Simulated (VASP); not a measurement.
A run of VASP 6.6.1:

POSCAR

```
GePd
1.0
    3.1716700000      0.0000000000      0.0000000000
    0.0000000000      3.1716700000      0.0000000000
    0.0000000000      0.0000000000      3.1716700000
Ge Pd
1 1
Direct
    0.0000000000      0.0000000000      0.0000000000
    0.5000000000      0.5000000000      0.5000000000
```

File INCAR.step1:

```
SYSTEM = GePd
ALGO = Normal
EDIFF = 1E-8
EDIFFG = -0.002
ENCUT = 600
IBRION = 2
ISIF = 3
ISMEAR = 0
LASPH = .TRUE.
LCHARG = .FALSE.
LMIXTAU = .TRUE.
LREAL = .FALSE.
LWAVE = .FALSE.
METAGGA = R2SCAN
NELM = 80
NSW = 40
PREC = Accurate
SIGMA = 0.05
```

INCAR.step2

```
SYSTEM = GePd
ALGO = Normal
EDIFF = 1E-8
ENCUT = 600
IBRION = 6
ISIF = 2
ISMEAR = 0
LASPH = .TRUE.
LCHARG = .FALSE.
LMIXTAU = .TRUE.
LREAL = .FALSE.
LWAVE = .FALSE.
METAGGA = R2SCAN
NELM = 80
NFREE = 2
NSW = 1
POTIM = 0.015
PREC = Accurate
SIGMA = 0.05
```

The input KPOINTS:

```
k-points
0
G
  6 6 6
  0 0 0
```

Potentials or basis: VASP PAW PBE potentials, release 64 (Ge_d, Pd).

Command:

```console
$ cat potpaw_PBE.64/Ge_d/POTCAR potpaw_PBE.64/Pd/POTCAR > POTCAR
$ cp INCAR.step1 INCAR
$ mpirun -np 1 vasp_std > vasp.out
$ cp CONTCAR POSCAR
$ cp INCAR.step2 INCAR
$ mpirun -np 1 vasp_std > vasp.out
```

Hardware: 1 thread of Intel(R) Xeon(R) Platinum 8488C (Sapphire Rapids) (shared host).

Question: Estimate the wall time of this run.

Answer: Run time: 12 min on 1 thread of Intel(R) Xeon(R) Platinum 8488C (Sapphire Rapids) (shared host), peak memory 0.19 GiB. 
